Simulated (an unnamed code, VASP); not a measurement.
# SnSe: VASP beside the unnamed code, part 2 of 2

Aim: how closely do two programs agree when they are given the same cell, functional and k mesh? The cell is generated by rule, not measured, and may not be a known phase. The cell is taken from a series of runs on this material, whose earlier steps may have relaxed, scaled, displaced or heated it; both programs get it as it stands.

VASP 6.6.1 and the unnamed code.

So far: The starting structure; VASP: zone-centre phonons, PBEsol.

The structure was built from a prototype and need not be the compound's stable phase.

### 3. The unnamed code: zone-centre phonons, PBEsol

Level of this step: the unnamed code beside VASP: Kohn-Sham DFT, plane waves, PBEsol (unnamed code).

The unnamed code runs on its default PAW (the set named soft_2) files.

The same cell, functional, mesh and smearing now go to the unnamed code, which takes its cutoff from its data sets.

The input, input.yaml:

```yaml
crystal:
  lattice:
    - [0.0, 3.3296317145, 3.3296317145]
    - [3.3296317145, 0.0, 3.3296317145]
    - [3.3296317145, 3.3296317145, 0.0]
  atoms:
    - { symbol: Sn, position: [0.0, 0.0, 0.0] }
    - { symbol: Se, position: [0.25, 0.25, 0.25] }
kpoints:
  mp_grid: { grid: [12, 12, 12] }
hamiltonian:
  xc: pbesol
scf:
  occupations: { method: methfessel_paxton, width: 0.15 }
output:
  eigenvalues: true
phonons:
  method: dfpt
```

The run is started by

```console
> dft run input.yaml --threads 4 --pin off --max-ram 7168MiB --backend cpu --events-out ev --progress --plain --runs-dir out
```

Numbers of over 12 decimals in the logs are rounded to 6 here.

What it wrote:

```text
zone centre: on kpoints.mp_grid the ground state, and the responses unless they are solved on pairs of k-points, stand on 163 of the mesh's 1728 k-points, reduced under 8 symmetry operations, with k and −k counted as one. Each operation leaves every solved displacement unchanged or reverses it
Engine: dft, aarch64-unknown-linux-gnu
Pseudopotentials: kind: paw
Pseudopotential: Sn, paw, valence charge 14, recommended cutoff 420 eV (normal), Sn.paw
Pseudopotential: Se, paw, valence charge 16, recommended cutoff 420 eV (normal), Se.paw
Functional definition: PBEsol
  exchange = pbesol_x
  correlation = pbesol_c
Crystal: 2 atoms, lattice volume = 73.828 Å³
Basis set: ecut = 420 eV, 1459 PW (Γ), exchange–correlation on 64×64×64 points (8 copies of the dense FFT grid, shifted against one another)
Bands: 19, of which v1, the nominal top of the filled ones, is band 15 counted from 1 (14 counted from 0)
Symmetry: 24 space group operations
k-points: 163 of 1728 (irreducible under 8 space group operations, time reversal used)
Non-local potential: Sn, projectors of the file, l = 0: 2, l = 1: 2, l = 2: 2, l = 3: 2
Non-local potential: Se, projectors of the file, l = 0: 2, l = 1: 2, l = 2: 3, l = 3: 1
PAW form: soft (Blöchl's): semilocal exchange-correlation on the pseudo side does not see the compensation charge
PAW frozen core: Sn, regenerated for the run's functional, and the local potential with it (the file was generated under x = pbe(κ = 0.804, μ = 0.219515), c = pbe(β = 0.066725))
PAW frozen core: Se, regenerated for the run's functional, and the local potential with it (the file was generated under x = pbe(κ = 0.804, μ = 0.219515), c = pbe(β = 0.066725))
PAW one-centre angular grid: Sn, 590 points (default); XC on 64 Gauss nodes
PAW one-centre angular grid: Se, 590 points (default); XC on 64 Gauss nodes
Initial density: superposition of atomic densities (neutral atoms: chi_scale 0, normalization atom), corrected by the library's trained network
Initial wavefunctions: pseudopotential atomic-orbital guess
Functional: x = pbesol(κ = 0.804, μ = 0.123457), c = pbesol(β = 0.046)
SCF iter   1: F=—  HF=-11374.195551 eV  |F-HF|=—  |Δ(HF+E_count)|=         —  Δρ=1.47e-3  dr2=1.22e-3  ethr=1.77e-3  ⟨swp⟩=5.5  Hψ=14843  notcnv=0
preconditioner: auto → none  [insulator: Δε(μ)=0.106 eV  Ē_g=8.772 eV  σ=0.150 eV  W_gap=0.56  n_scr=14 (ndim 8)  ℏωp=13.7 eV  f_vac=0.183  D(μ)=0.46/eV (n_scr^D=0)  ε∞_Penn≈3.4]
SCF iter   2: F=—  HF=-11374.194206 eV  |F-HF|=—  |Δ(HF+E_count)|=   1.34e-3  S|Δr|=    0.00e0  Δρ=6.23e-4  dr2=1.90e-4  ethr=4.07e-6  ⟨swp⟩=2.1  Hψ=6880  notcnv=0
SCF iter   3: F=—  HF=-11374.194429 eV  |F-HF|=—  |Δ(HF+E_count)|=   2.23e-4  S|Δr|=    0.00e0  Δρ=2.45e-4  dr2=8.01e-5  ethr=6.33e-7  ⟨swp⟩=2.0  Hψ=5563  notcnv=0
SCF iter   4: F=—  HF=-11374.194443 eV  |F-HF|=—  |Δ(HF+E_count)|=   1.38e-5  S|Δr|=    0.00e0  Δρ=8.30e-5  dr2=7.14e-6  ethr=2.67e-7  ⟨swp⟩=2.0  Hψ=3916  notcnv=0
SCF iter   5: F=—  HF=-11374.194458 eV  |F-HF|=—  |Δ(HF+E_count)|=   1.45e-5  S|Δr|=    0.00e0  Δρ=4.43e-5  dr2=1.61e-6  ethr=2.38e-8  ⟨swp⟩=2.0  Hψ=4748  notcnv=0
SCF iter   6: F=—  HF=-11374.194459 eV  |F-HF|=—  |Δ(HF+E_count)|=   1.79e-6  S|Δr|=    0.00e0  Δρ=6.31e-6  dr2=4.82e-8  ethr=5.37e-9  ⟨swp⟩=2.0  Hψ=4748  notcnv=0
SCF iter   7: F=—  HF=-11374.194459 eV  |F-HF|=—  |Δ(HF+E_count)|=   1.16e-7  S|Δr|=    0.00e0  Δρ=2.26e-6  dr2=2.37e-9  ethr=1.61e-10  ⟨swp⟩=2.1  Hψ=4768  notcnv=0
SCF iter   8: F=—  HF=-11374.194459 eV  |F-HF|=—  |Δ(HF+E_count)|=  5.53e-10  S|Δr|=    0.00e0  Δρ=4.45e-7  dr2=1.30e-10  ethr=7.92e-12  ⟨swp⟩=2.0  Hψ=4748  notcnv=0
SCF iter   9: F=—  HF=-11374.194459 eV  |F-HF|=—  |Δ(HF+E_count)|=  4.73e-11  S|Δr|=    0.00e0  Δρ=1.23e-7  dr2=1.07e-11  ethr=1.00e-12  ⟨swp⟩=2.0  Hψ=3941  notcnv=0
SCF iter  10: F=-11374.194459 eV  HF=-11374.194459 eV  |F-HF|=3.64e-12  |Δ(HF+E_count)|=  7.28e-12  S|Δr|=    0.00e0  Δρ=1.23e-8  dr2=5.67e-14  ethr=1.00e-12  ⟨swp⟩=5.9  Hψ=12188  notcnv=0
the search or the solves at the SCF's close seem to have found levels that the self-consistency loop had missed (the run counts 2). By its estimate they hold under 1e-12 electrons; where the run keeps them, the occupations were computed again with them
SCF 1 converged in 10 iterations: F = -11374.194459 eV  dr2 = 5.67e-14
  greatest PAW one-centre occupation: 1.000 electrons in one spin orbital (limit 2), on the Se atom at site 1 (counted from 0), in its partial waves of l = 2
DFPT response loops at Γ: preconditioner auto → none (partly filled bands, converged f_vac=0.186); β = 0.50; Broyden in place of MSR1
SCF converged after 10 iterations
Stability not checked: this state was not tested for a lower state beside it, because cold or Methfessel-Paxton smearing, or corrected tetrahedra, fill the levels in a way that the test cannot read (fill_not_monotonic; see scf.lower_state_search)
Free energy (F): -11374.194459 eV
Harris-Foulkes:  -11374.194459 eV  (|F-HF|=3.64e-12)
Internal energy: -11374.194713 eV  (E = F + TS)
E sigma→0 (E₀):  -11374.194523 eV
Entropy (-TS):   0.000254 eV (0.127 meV/atom)
Fermi energy:    5.683654 eV
--- Per-component energies (eV) ---
  E_band       = -578.710660
  E_kinetic    = 303.142060
  E_local      = -4095.488406  (includes V_loc(G=0)·N_el)
  E_nonlocal   = -623.913250
  E_hartree    = 2080.942138
  E_xc         = -482.660187
  E_vxc        = -194.536072  (∫ρ·V_xc dr)
  E_paw        = -5928.499988  (= ΣΔE_a)
  E_vpaw       = -129.798696  (= ΣTr[D̂ρ^β])
  E_aug_tail   = -0.000578  (compensation charges beyond the density's cutoff)
  E_ewald      = -2629.009793
  E_core_change = 1.293290  (= ΣΔE_core)
  E_smearing   = 0.000254  (= −TS)
  E_closure    = -0.000000  (closes the sum)
  Σ components = -11374.194459   (vs F -11374.194459, Δ=0.00e0)
--- Band table (eV; the first three rows and the last of 163) ---
  k-point 0: bands = [... 11 lower, 0.4099, 3.3173, 3.3173, 3.3173, 7.1369, 7.1369, 7.1369, 10.3761]
  k-point 1: bands = [... 11 lower, 0.2268, 3.2724, 3.2724, 3.4100, 7.1114, 7.2151, 7.2151, 10.6786]
  k-point 2: bands = [... 11 lower, -0.2112, 3.1580, 3.1580, 3.5580, 7.1946, 7.4109, 7.4109, 11.3503]
  k-point 162: bands = [... 11 lower, -1.8531, 1.7343, 1.8234, 5.7821, 7.3005, 7.7895, 9.5890, 11.0551]
--- Phonons (Γ-DFPT): 2 representative perturbations + reference, on 163 of 1728 k-points (Σ response iterations 6) ---
  k mesh reduced under 8 symmetry operations, with k and −k counted as one. Each operation leaves every solved displacement unchanged or reverses it
  ASR residual: 1.836e-5 → 0.000e0 eV/Å²; symmetrization residual: 5.240e-6 eV/Å²
  ASR residual per site (eV/Å²): 1.84e-5 9.78e-6
  Γ frequencies (cm⁻¹): 0.00 0.00 0.00 116.60 116.60 116.60
  non-analytic LO–TO correction: not included (Born effective charges unavailable; polar crystals: no LO–TO splitting at Γ)
```

The job ended after 18 s (4 threads of Arm Neoverse V2, shared host).

In the SCF lines HF is the Harris–Foulkes energy and dr2 the Hartree energy of the density residual, in eV; the loop may stop once dr2 is under the threshold and the program's other checks hold. Hψ counts applications of the Hamiltonian.

### 4. Side by side

Known differences besides the potentials themselves: the data sets hold 30 valence electrons in the unnamed code (on its default PAW (the set named soft_2) files) and 20 in VASP; the cutoff is 420 eV in the unnamed code and 500 eV in VASP; the unnamed code makes its cores anew for this functional, VASP keeps those of its PBE data sets. Total energies have different zeros and are not compared.

The two programs side by side:

| quantity | unnamed code | VASP | difference |
| --- | --- | --- | --- |
| optical mode 1 to 3 (cm⁻¹) | 116.6 | 117.4 | -0.66 % |

Modes are paired by rising frequency, not by their patterns, so a pair may set unlike modes beside each other; they are those without the splitting of longitudinal modes.

### 5. Summary of results

| Item | Value |
| --- | --- |
| r.m.s. difference of the optical zone-centre modes, each program's sorted by frequency (zone-centre phonons, PBEsol) | 0.78 cm⁻¹ |
| difference in optical mode 1 to 3 (zone-centre phonons, PBEsol) | -0.7 % |

**Reading.** The r.m.s. difference of the optical zone-centre modes, each program's sorted by frequency is 0.78 cm⁻¹ (zone-centre phonons, PBEsol). The data sets hold unlike numbers of valence electrons (30 in the unnamed code and 20 in VASP), so part of the differences may come from the potentials. Among the rows given in per cent, the largest difference of the zone-centre phonons, PBEsol pair is in optical mode 1 to 3, -0.7 %. VASP runs on this material, other cells and data sets included, that failed, so that no pair exists: relaxation of cell and atoms, PBEsol (not converged). Such differences can come from data sets, numerical settings and the points named under the comparisons, not from the functional's error against experiment.

[Lines on the potential files, build, host, timing and source positions are cut from VASP's logs without a mark.]

[Logs are printed without paths, hosts, clocks, repeated set-up lines and the standing remarks that a program may print on its own settings, such as how far it seeks lower states.]

[Hosts, paths, dates, database ids (printed as entryN), source tags and the programs' standing remarks are cut or masked in the printed files.]

[VASP runs that did not converge can be left out without a line of their own.]
